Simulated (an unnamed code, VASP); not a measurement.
# SnTe in two plane-wave programs, part 2 of 2

One calculation is typed for both programs; each brings its own data sets. How far apart do they land? The cell is taken from a series of runs on this material, whose earlier steps may have relaxed, scaled, displaced or heated it; both programs get it as it stands.

VASP 6.6.1 and the unnamed code.

So far: Set-up; the unnamed code: G0W0 gap, PBE.

### Step 3. VASP: G0W0 gap, PBE

Level of this step: G0W0 on PBE; plane waves and PAW (Sn_d_GW, Te_GW) (VASP).

The same cell, functional and mesh now go to VASP, with its own data sets.

Lines of VASP's logs that name or quote its potential files are left out.

The run reads the wave functions of an earlier VASP run, which isn't shown here.

File INCAR:

```
SYSTEM = SnTe
PREC = Accurate
ENCUT = 300
ISMEAR = 0
SIGMA = 0.01
LREAL = .FALSE.
GGA = PE
NBANDS = 288
ALGO = EVGW0
NELMGW = 1
ENCUTGW = 33
NOMEGA = 64
PRECFOCK = Fast
NBANDSGW = 32
LWAVE = .FALSE.
LCHARG = .FALSE.
```

File POSCAR:

```
SnTe
1.0
    4.5594486497      0.0000000000      0.0000000000
    0.0000000000      4.5616783254      0.0000000000
    0.0000000000      0.0000000000     29.5000000000
Sn Te
2 2
Direct
    0.0553144511      0.0000000000      0.5452180727
    0.5553144511      0.5000000000      0.4547819273
    0.5446855489      0.5000000000      0.5535172982
    0.0446855489      0.0000000000      0.4464827018
```

File KPOINTS:

```
Automatic mesh
0
Gamma
6 6 1
0 0 0
```

The projector-augmented-wave data sets are Sn_d_GW and Te_GW (PBE family, release 64).

Launch:

```
> mpirun -np 16 vasp_std
```

Numbers of over 12 decimals in the logs are rounded to 6 here.

Log:

```text
[banner, memory and clock lines left out]
running   16 mpi-ranks, on    1 nodes
 distrk:  each k-point on   16 cores,    1 groups
 distr:  one band on    1 cores,   16 groups

 POSCAR found type information on POSCAR SnTe
 POSCAR found :  2 types and       4 ions
|                                                                             |
|           W    W    AA    RRRRR   N    N  II  N    N   GGGG   !!!           |
|           W    W   A  A   R    R  NN   N  II  NN   N  G    G  !!!           |
|           W    W  A    A  R    R  N N  N  II  N N  N  G       !!!           |
|           W WW W  AAAAAA  RRRRR   N  N N  II  N  N N  G  GGG   !            |
|           WW  WW  A    A  R   R   N   NN  II  N   NN  G    G                |
|           W    W  A    A  R    R  N    N  II  N    N   GGGG   !!!           |
|                                                                             |
|     For optimal performance we recommend to set                             |
|       NCORE = 2 up to number-of-cores-per-socket                            |
|     NCORE specifies how many cores store one orbital (NPAR=cpu/NCORE).      |
|     This setting can greatly improve the performance of VASP for DFT.       |
|     The default, NCORE=1 might be grossly inefficient on modern             |
|     multi-core architectures or massively parallel machines. Do your        |
|     Unfortunately you need to use the default for GW and RPA                |
|     calculations (for HF NCORE is supported but not extensively tested      |
|     yet).                                                                   |
|                                                                             |

|                                                                             |
|           W    W    AA    RRRRR   N    N  II  N    N   GGGG   !!!           |
|           W    W   A  A   R    R  NN   N  II  NN   N  G    G  !!!           |
|           W    W  A    A  R    R  N N  N  II  N N  N  G       !!!           |
|           W WW W  AAAAAA  RRRRR   N  N N  II  N  N N  G  GGG   !            |
|           WW  WW  A    A  R   R   N   NN  II  N   NN  G    G                |
|           W    W  A    A  R    R  N    N  II  N    N   GGGG   !!!           |
|                                                                             |
|     The default for ENCUTGWSOFT is different in this version of VASP.       |
|     please manually set ENCUTGWSOFT =33 in the INCAR file.                  |
|                                                                             |

 LDA part: xc-table for (Slater+PW92), standard interpolation
 found WAVECAR, reading the header
 POSCAR, INCAR and KPOINTS ok, starting setup
 FFT: planning ... GRIDC
 FFT: planning ... GRID_SOFT
 FFT: planning ... GRID
 reading WAVECAR
 the WAVECAR file was read successfully
 initial charge from wavefunction

 The Fermi energy was updated, please check that it is located mid-gap
 values below the HOMO (VB) or above the LUMO (CB) will cause erroneous energies
 E-fermi :  -1.8145

 calculate exact exchange contribution
 the WAVEDER file was read successfully
energies w=
    0.000    0.000    0.528    0.000    1.055    0.000    1.580    0.000
    2.101    0.000    2.619    0.000    3.132    0.000    3.639    0.000
    4.141    0.000    4.636    0.000    5.125    0.000    5.607    0.000
    6.083    0.000    6.553    0.000    7.017    0.000    7.476    0.000
    7.930    0.000    8.379    0.000    8.825    0.000    9.267    0.000
    9.707    0.000   10.146    0.000   10.583    0.000   11.021    0.000
   11.460    0.000   11.900    0.000   12.344    0.000   12.791    0.000
   13.244    0.000   13.703    0.000   14.170    0.000   14.646    0.000
   15.133    0.000   15.631    0.000   16.144    0.000   16.673    0.000
   17.220    0.000   17.788    0.000   18.379    0.000   18.996    0.000
   19.644    0.000   20.326    0.000   21.047    0.000   21.811    0.000
   22.626    0.000   23.498    0.000   24.435    0.000   25.449    0.000
   26.550    0.000   27.752    0.000   29.075    0.000   30.538    0.000
   32.168    0.000   33.999    0.000   36.072    0.000   38.441    0.000
   41.179    0.000   44.379    0.000   48.171    0.000   52.739    0.000
   58.345    0.000   65.386    0.000   74.487    0.000   86.696    0.000
 responsefunction array rank=     288
 LDA part: xc-table for (Slater+PW92), standard interpolation

 allocating   4 responsefunctions rank=   288
 shmem allocating  64 responsefunctions rank=   288
 response function shared by NCSHMEM nodes    1
 Doing            4  frequencies on each core in blocks of           64
NQ=   1    0.0000    0.0000    0.0000,
|.........|.........|.........|.........|.........|.........|.........|.........
 performed        680000 updates of chi_q(r,r)
 total number of BLAS operations        332.30 Gflops
NQ=   2    0.1667    0.0000    0.0000,
|.........|.........|.........|.........|.........|.........|.........|.........
 performed       1508000 updates of chi_q(r,r)
 total number of BLAS operations        739.84 Gflops
NQ=   3    0.3333    0.0000    0.0000,
|.........|.........|.........|.........|.........|.........|.........|.........
 performed       2336000 updates of chi_q(r,r)
 total number of BLAS operations       1230.08 Gflops
NQ=   4    0.5000    0.0000    0.0000,
|.........|.........|.........|.........|.........|.........|.........|.........
 performed       3016000 updates of chi_q(r,r)
 total number of BLAS operations       1633.05 Gflops
NQ=   5    0.0000    0.1667    0.0000,
|.........|.........|.........|.........|.........|.........|.........|.........
 performed       3918000 updates of chi_q(r,r)
 total number of BLAS operations       2076.87 Gflops
NQ=   6    0.1667    0.1667    0.0000,
|.........|.........|.........|.........|.........|.........|.........|.........
 performed       4967000 updates of chi_q(r,r)
 total number of BLAS operations       2614.27 Gflops
NQ=   7    0.3333    0.1667    0.0000,
|.........|.........|.........|.........|.........|.........|.........|.........
 performed       6016000 updates of chi_q(r,r)
 total number of BLAS operations       3199.42 Gflops
NQ=   8    0.5000    0.1667    0.0000,
|.........|.........|.........|.........|.........|.........|.........|.........
 performed       6918000 updates of chi_q(r,r)
 total number of BLAS operations       3741.18 Gflops
NQ=   9    0.0000    0.3333    0.0000,
|.........|.........|.........|.........|.........|.........|.........|.........
 performed       7820000 updates of chi_q(r,r)
 total number of BLAS operations       4275.06 Gflops
NQ=  10    0.1667    0.3333    0.0000,
|.........|.........|.........|.........|.........|.........|.........|.........
 performed       8869000 updates of chi_q(r,r)
 total number of BLAS operations       4860.21 Gflops
NQ=  11    0.3333    0.3333    0.0000,
|.........|.........|.........|.........|.........|.........|.........|.........
 performed       9918000 updates of chi_q(r,r)
 total number of BLAS operations       5432.14 Gflops
NQ=  12    0.5000    0.3333    0.0000,
|.........|.........|.........|.........|.........|.........|.........|.........
 performed      10820000 updates of chi_q(r,r)
 total number of BLAS operations       5958.20 Gflops
NQ=  13    0.0000    0.5000    0.0000,
|.........|.........|.........|.........|.........|.........|.........|.........
 performed      11500000 updates of chi_q(r,r)
 total number of BLAS operations       6361.16 Gflops
NQ=  14    0.1667    0.5000    0.0000,
|.........|.........|.........|.........|.........|.........|.........|.........
 performed      12328000 updates of chi_q(r,r)
 total number of BLAS operations       6858.64 Gflops
NQ=  15    0.3333    0.5000    0.0000,
|.........|.........|.........|.........|.........|.........|.........|.........
 performed      13156000 updates of chi_q(r,r)
 total number of BLAS operations       7341.69 Gflops
NQ=  16    0.5000    0.5000    0.0000,
|.........|.........|.........|.........|.........|.........|.........|.........
 performed      13836000 updates of chi_q(r,r)
 total number of BLAS operations       7744.66 Gflops
 resolving degeneracies of screened two electron integrals

 calculate QP shifts <psi_nk| G(iteration)W_0 |psi_nk>: iteration 1
 entering main loop
```

Parts of OUTCAR (step 3):

```text
ion  position               nearest neighbor table
   1  0.055  0.000  0.545-   4 2.91   3 3.20   3 3.20   3 3.27   3 3.27
   2  0.555  0.500  0.455-   3 2.91   4 3.20   4 3.20   4 3.27   4 3.27
   3  0.545  0.500  0.554-   2 2.91   1 3.20   1 3.20   1 3.27   1 3.27
   4  0.045  0.000  0.446-   1 2.91   2 3.20   2 3.20   2 3.27   2 3.27

  LATTYP: Found a simple orthorhombic cell.
 ALAT       =     4.5594486497
 B/A-ratio  =     1.0004890231
 C/A-ratio  =     6.4700805440

 Subroutine GETGRP returns: Found  4 space group operations
 (whereof  2 operations were pure point group operations)

The static configuration has the point symmetry C_1h.
 The point group associated with its full space group is C_2v.

 Found     16 irreducible k-points:

   k-points           NKPTS =     16   k-points in BZ     NKDIM =     36   number of bands    NBANDS=    288

   dimension x,y,z NGX =    28 NGY =   28 NGZ =  168
   dimension x,y,z NGXF=    56 NGYF=   56 NGZF=  336

   ENCUT  =  300.0 eV  22.05 Ry    4.70 a.u.   6.44  6.44 41.66*2*pi/ulx,y,z

   NELECT =      40.0000    total number of electrons

  energy-cutoff  :      300.00
  volume of cell :      613.56
      direct lattice vectors                 reciprocal lattice vectors
     4.559448650  0.000000000  0.000000000     0.219324764  0.000000000  0.000000000
     0.000000000  4.561678325  0.000000000     0.000000000  0.219217562  0.000000000
     0.000000000  0.000000000 29.500000000     0.000000000  0.000000000  0.033898305

 k-points in reciprocal lattice and weights: Automatic mesh
   0.00000000  0.00000000  0.00000000       0.028
   0.16666667  0.00000000  0.00000000       0.056
   0.33333333  0.00000000  0.00000000       0.056
   0.50000000  0.00000000  0.00000000       0.028
   0.00000000  0.16666667  0.00000000       0.056
   0.16666667  0.16666667  0.00000000       0.111
   0.33333333  0.16666667  0.00000000       0.111
   0.50000000  0.16666667  0.00000000       0.056
   0.00000000  0.33333333  0.00000000       0.056
[...]
0.33333333  0.50000000  0.00000000       0.056
   0.50000000  0.50000000  0.00000000       0.028

 E-fermi :  -1.8145

 QP shifts <psi_nk| G(iteration)W_0 |psi_nk>: iteration 1
 for sc-GW calculations column KS-energies equals QP-energies in previous step
 and V_xc(KS)=  KS-energies - (<T + V_ion + V_H > + <T+V_H+V_ion>^1  + <V_x>^1)
 k-point   1 :       0.0000    0.0000    0.0000
  band No.  KS-energies  QP-energies   sigma(KS)   V_xc(KS)     V^pw_x(r,r')   Z            occupation Imag(sigma)
    ...
     17      -5.1548      -5.2353     -10.0674      -9.9506     -12.5171       0.6887       2.0000       0.1763
     18      -4.0215      -4.0443     -10.2902     -10.2576     -12.3309       0.7002       2.0000       0.1207
     19      -4.0087      -4.0278     -10.2791     -10.2517     -12.3167       0.7003       2.0000       0.1205
     20      -3.2228      -3.2739     -10.2256     -10.1548     -11.9226       0.7201       2.0000       0.0893
     21      -0.7919      -0.3858      -7.3020      -7.8581      -4.4500       0.7303       0.0000      -0.1014
     22       0.7578       0.9364      -7.3458      -7.5867      -3.8995       0.7415       0.0000      -0.1066
     23       1.3936       2.0571      -9.1730     -10.1251      -5.4836       0.6968       0.0000      -0.2012
     24       1.4185       2.0884      -9.2916     -10.2554      -5.5690       0.6951       0.0000      -0.2054
    ...

 k-point   2 :       0.1667    0.0000    0.0000
  band No.  KS-energies  QP-energies   sigma(KS)   V_xc(KS)     V^pw_x(r,r')   Z            occupation Imag(sigma)
    ...
     17      -4.7710      -4.8248     -10.1291     -10.0520     -12.2303       0.6983       2.0000       0.1498
     18      -3.8526      -3.8706     -10.3260     -10.3007     -12.2478       0.7103       2.0000       0.1115
     19      -3.4016      -3.3460     -10.2746     -10.3517     -11.6963       0.7209       2.0000       0.0909
     20      -3.2990      -3.3463     -10.2855     -10.2195     -11.9824       0.7176       2.0000       0.0914
     21      -0.8561      -0.4633      -7.1897      -7.7240      -4.3097       0.7350       0.0000      -0.0990
     22       0.4160       1.0358      -8.9836      -9.8475      -5.7981       0.7175       0.0000      -0.1381
     23       0.4453       1.0634      -9.1248      -9.9899      -5.9604       0.7145       0.0000      -0.1427
     24       1.1369       1.5718      -8.2917      -8.8951      -4.9207       0.7207       0.0000      -0.1372
    ...

 k-point   3 :       0.3333    0.0000    0.0000
  band No.  KS-energies  QP-energies   sigma(KS)   V_xc(KS)     V^pw_x(r,r')   Z            occupation Imag(sigma)
    ...
     17      -4.2323      -4.3224     -10.2565     -10.1297     -12.1769       0.7102       2.0000       0.1157
     18      -3.4865      -3.4941     -10.4418     -10.4312     -12.1659       0.7176       2.0000       0.0911
     19      -3.4122      -3.4134     -10.0311     -10.0295     -11.2246       0.7221       2.0000       0.0868
     20      -2.4177      -2.2664     -10.2908     -10.4956     -10.9362       0.7385       2.0000       0.0483
     21      -1.0704      -0.5349      -8.7803      -9.5072      -6.3336       0.7367       0.0000      -0.0738
     22      -0.8898      -0.3358      -8.9591      -9.7177      -6.4399       0.7305       0.0000      -0.0827
     23      -0.7490      -0.3407      -7.2546      -7.8103      -4.3871       0.7347       0.0000      -0.0978
     24      -0.0466       0.5681      -9.1921     -10.0444      -6.5047       0.7213       0.0000      -0.1130
    ...

 k-point   4 :       0.5000    0.0000    0.0000
  band No.  KS-energies  QP-energies   sigma(KS)   V_xc(KS)     V^pw_x(r,r')   Z            occupation Imag(sigma)
    ...
     17      -3.6406      -3.6690     -10.3735     -10.3340     -12.0408       0.7196       2.0000       0.0930
     18      -3.6406      -3.6690     -10.3735     -10.3340     -12.0408       0.7196       2.0000       0.0930
     19      -2.6067      -2.5033      -9.9721     -10.1116     -10.3179       0.7412       2.0000       0.0432
     20      -2.6067      -2.5033      -9.9721     -10.1116     -10.3179       0.7412       2.0000       0.0432
     21      -1.1035      -0.5464      -9.0178      -9.7764      -6.7235       0.7343       0.0000      -0.0740
     22      -1.1035      -0.5464      -9.0178      -9.7764      -6.7235       0.7343       0.0000      -0.0740
     23      -1.0815      -0.5096      -9.0038      -9.7788      -6.8757       0.7378       0.0000      -0.0663
     24      -1.0815      -0.5096      -9.0038      -9.7788      -6.8757       0.7378       0.0000      -0.0663
    ...

[... 4 further parts left out ...]
```

### Step 4. Side by side

Known differences besides the potentials themselves: fixed occupations in the unnamed code, narrow Gaussian smearing in VASP; the unnamed code cuts the interaction across the vacuum, VASP repeats the sheet without a dipole correction; the data sets hold 60 valence electrons in the unnamed code (on its default PAW (the set named soft_2) files) and 40 in VASP; the cutoff is 420 eV in the unnamed code and 300 eV in VASP; VASP leaves aspherical gradient terms in its spheres out (LASPH is not set), the unnamed code keeps them; the unnamed code integrates over frequency by contour deformation, VASP on a grid of NOMEGA points; the unnamed code's G0W0 levels solve the quasiparticle equation, VASP's are linearised. Total energies have different zeros and are not compared.

Compared:

```tsv
quantity	unnamed code	VASP	difference
G0W0 gap on the mesh (eV)	1.45	1.61	-0.15
Kohn-Sham gap under it (eV)	1.21	1.21	0.00
```

Where the cell holds vacuum, a pressure given here is an average over it and none of the material.

### Step 5. Summary of results

```
difference in G0W0 gap on the mesh (G0W0 gap, PBE) : -0.15 eV
```

What this shows: The difference in G0W0 gap on the mesh is -0.15 eV (G0W0 gap, PBE). The data sets hold unlike numbers of valence electrons (60 in the unnamed code and 40 in VASP), so part of the differences may come from the potentials. What causes the difference of the G0W0 gap, PBE pair stays open here. Such differences can come from data sets, numerical settings and the points named under the comparisons, not from the functional's error against experiment.

[Lines on the potential files, build, host, timing and source positions are cut from VASP's logs without a mark.]

[Logs are printed without paths, hosts, clocks, repeated set-up lines and the standing remarks that a program may print on its own settings, such as how far it seeks lower states.]

[Hosts, paths, dates, database ids (printed as entryN), source tags and the programs' standing remarks are cut or masked in the printed files.]

[VASP runs that did not converge can be left out without a line of their own.]
